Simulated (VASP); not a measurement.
# BaCa (Fm-3m) in VASP: a series of runs, part 2 of 2

VASP 6.6.1. Earlier steps stand in the parts before.

### 3 Single point, PBE

This run uses another cell than the first one, of 55.86 Å³/atom.

The input, INCAR:

```
  PREC = Accurate
  ENCUT = 500
  EDIFF = 1E-6
  ISMEAR = 0
  SIGMA = 0.1
  LREAL = F
  LASPH = T
  NELM = 120
  ALGO = Normal
  ISIF = 2
  LWAVE = F
  LCHARG = F
  GGA = PE
  NBANDS = 17
  GGA_COMPAT = F
```

The input, KPOINTS:

```
Automatic mesh
0
Gamma
  14 14 14
```

The input, POSCAR:

```
BaCa
1.0
    0.0000000000      3.8226672070      3.8226672070
    3.8226672070      0.0000000000      3.8226672070
    3.8226672070      3.8226672070      0.0000000000
Ba Ca
1 1
Direct
    0.5000000000      0.5000000000      0.5000000000
    0.0000000000      0.0000000000      0.0000000000
```

Potentials or basis: VASP PAW PBE potentials, release 64 (Ba_sv, Ca_sv).

The run is started by

```bash
> cat potpaw_PBE.64/Ba_sv/POTCAR potpaw_PBE.64/Ca_sv/POTCAR > POTCAR
> mpirun -np 1 vasp_std > vasp.out
```

OUTCAR:

```text
PREC = Accurate
   ENCUT = 500
   EDIFF = 1E-6
   ISMEAR = 0
   LREAL = F
   LASPH = T
   NELM = 120
   ISIF = 2
   GGA = PE

 ion  position               nearest neighbor table
   1  0.500  0.500  0.500-   2 3.82   2 3.82   2 3.82   2 3.82   2 3.82   2 3.82
   2  0.000  0.000  0.000-   1 3.82   1 3.82   1 3.82   1 3.82   1 3.82   1 3.82

  LATTYP: Found a face centered cubic cell.
 ALAT       =     7.6453344140

  Lattice vectors:

 A1 = (   0.0000000000,   3.8226672070,   3.8226672070)
 A2 = (   3.8226672070,   0.0000000000,   3.8226672070)
 A3 = (   3.8226672070,   3.8226672070,   0.0000000000)

Analysis of symmetry for initial positions (statically):
=====================================================================
 Subroutine PRICEL returns:
 Original cell was already a primitive cell.

 Routine SETGRP: Setting up the symmetry group for a
 face centered cubic supercell.

 Subroutine GETGRP returns: Found 48 space group operations
 (whereof 48 operations were pure point group operations)
 out of a pool of 48 trial point group operations.

The static configuration has the point symmetry O_h .

Analysis of symmetry for dynamics (positions and initial velocities):
=====================================================================
 Subroutine PRICEL returns:
 Original cell was already a primitive cell.

 Routine SETGRP: Setting up the symmetry group for a
 face centered cubic supercell.

 Subroutine GETGRP returns: Found 48 space group operations
 (whereof 48 operations were pure point group operations)
 out of a pool of 48 trial point group operations.

The dynamic configuration has the point symmetry O_h .

 Subroutine INISYM returns: Found 48 space group operations
 (whereof 48 operations are pure point group operations),
 and found     1 'primitive' translations

----------------------------------------------------------------------------------------

[... 109 lines left out ...]
   IALGO  =     38    algorithm
   IMIX   =      4    mixing-type and parameters
     AMIX     =   0.40;   BMIX     =  1.00
     AMIX_MAG =   1.60;   BMIX_MAG =  1.00
  volume/ion in A,a.u.               =      55.86       376.96
  Fermi-wavevector in a.u.,A,eV,Ry     =   0.922660  1.743575 11.582659  0.851301
  Thomas-Fermi vector in A             =   2.048211
   LORBIT       =      0    0 simple, 1 ext, 2 COOP (PROOUT), +10 PAW based schemes
   GGA     = PE    functional components
   LHFCALC =     F    Hartree Fock is set to
   AEXX    =    0.0000 exact exchange contribution
   IVDW    =     0    specifies the selected vdW correction
   LEPSILON=     F    determine dielectric tensor
   LRPA    =     F    only Hartree local field effects (RPA)
 non-spin polarized calculation
 Gauss-broadening in eV      SIGMA  =   0.10
  energy-cutoff  :      500.00
  volume of cell :      111.72
 maximum number of plane-waves:      2874
   NGX = 19   NGY = 19   NGZ = 19

 number of electron      20.0000002 magnetization

 Free energy of the ion-electron system (eV)
  ---------------------------------------------------
  ext. energy  EPLUGINS =         0.00000000
  ---------------------------------------------------
  free energy    TOTEN  =        -3.07730606 eV

  energy without entropy =       -3.06097135  energy(sigma->0) =       -3.06913870

 E-fermi :   1.4537     XC(G=0):  -7.3366

 val. band max:        1.4451726248   @ k =  -0.3571   0.3571   0.1429
 cond. band min:       1.4626503423   @ k =   0.2857   0.0714   0.0000
 fundamental gap:      0.0174777174
 Fermi energy:         1.4536572867

 k-point     1 :       0.0000    0.0000    0.0000
  band No.  band energies     occupation
      1     -41.0943      2.00000
      2     -27.3610      2.00000
      3     -22.0830      2.00000
      4     -22.0830      2.00000
      5     -22.0830      2.00000
      6     -12.5288      2.00000
[... 457 lines left out ...]
      4     -22.0835      2.00000
      5     -22.0833      2.00000
      6     -12.5702      2.00000
[... 9 lines left out ...]
     16       4.5115      0.00000
     17       4.5197      0.00000

 [... further k-points ...]

------------------------ aborting loop because EDIFF is reached ----------------------------------------

  FORCE on cell =-STRESS in cart. coord.  units (eV):
  Direction    XX          YY          ZZ          XY          YZ          ZX
  --------------------------------------------------------------------------------------
  -------------------------------------------------------------------------------------
  Total        0.0237232      0.0237232      0.0237232      0.0000000      0.0000000     -0.0000000
  in kB        0.3402154      0.3402154      0.3402154      0.0000000      0.0000000     -0.0000000
  external PRESSURE =       0.3402154 kB  Pullay stress =       0.0000000 kB

 VOLUME and BASIS-vectors are now :
 -----------------------------------------------------------------------------
  energy-cutoff  :      500.00
  volume of cell :      111.72
      direct lattice vectors                 reciprocal lattice vectors
     0.000000000  3.822667207  3.822667207    -0.130798726  0.130798726  0.130798726
     3.822667207  0.000000000  3.822667207     0.130798726 -0.130798726  0.130798726
     3.822667207  3.822667207  0.000000000     0.130798726  0.130798726 -0.130798726

 POSITION                                       TOTAL-FORCE (eV/Angst)
 -----------------------------------------------------------------------------------
      3.82267      3.82267      3.82267         0.000000      0.000000     -0.000000
      0.00000      0.00000      0.00000        -0.000000     -0.000000      0.000000
 -----------------------------------------------------------------------------------
    total drift:                                0.000000     -0.000000     -0.000000

  FREE ENERGIE OF THE ION-ELECTRON SYSTEM (eV)
  ---------------------------------------------------
  free  energy   TOTEN  =        -3.0773060613 eV

  energy  without entropy=       -3.0609713482  energy(sigma->0) =       -3.06913870
```

stdout:

```text
POSCAR found type information on POSCAR BaCa
 POSCAR found :  2 types and       2 ions
 scaLAPACK will be used
 LDA part: xc-table for (Slater+PW92), standard interpolation
 POSCAR, INCAR and KPOINTS ok, starting setup
 FFT: planning ... GRIDC
 FFT: planning ... GRID_SOFT
 FFT: planning ... GRID
 WAVECAR not read
 entering main loop
```

Run time: 2.8 min. Hardware: 1 thread of Intel Xeon 8481C, shared host; peak memory 0.38 GiB.

What came out:

```
Free energy            : -3.0773 eV
Pressure               : 0.0 GPa
Band gap on the k mesh : zero (bands 10 and 11 overlap by 0.54 eV)
```

Caveat: spin-orbit coupling is left out, which moves the levels of the heavy elements.

The gap in the log of VASP goes by the Fermi energy; the results here count the filled bands.